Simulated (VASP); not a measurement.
Given:

```
CELL_PARAMETERS angstrom
      4.49729     0.00000     0.00000
      0.00000     4.49729     0.00000
      0.00000     0.00000     4.49729
ATOMIC_POSITIONS crystal
  Rb 0.00000 0.00000 0.00000
  Cd 0.50000 0.50000 0.50000
  F  0.00000 0.50000 0.50000
  F  0.50000 0.00000 0.50000
  F  0.50000 0.50000 0.00000
```

Computed with PBE GGA, VASP's PBE PAW potentials (set 64) (plane waves; VASP). Numerical set-up: 500 eV cut-off, Gaussian smearing of 0.050 eV, potentials Rb_sv Cd F.

Problem. Estimate the band gap (along the path) with the smallest direct gap where there is one.

Solution. 
```json
{
 "band gap (along the path)": "3.13 eV",
 "smallest direct gap (along the path)": "4.40 eV"
}
```

The structure comes from a computed database's RbCdF3 entry (Pm-3m); how it stands against other phases isn't given here. It was relaxed first.
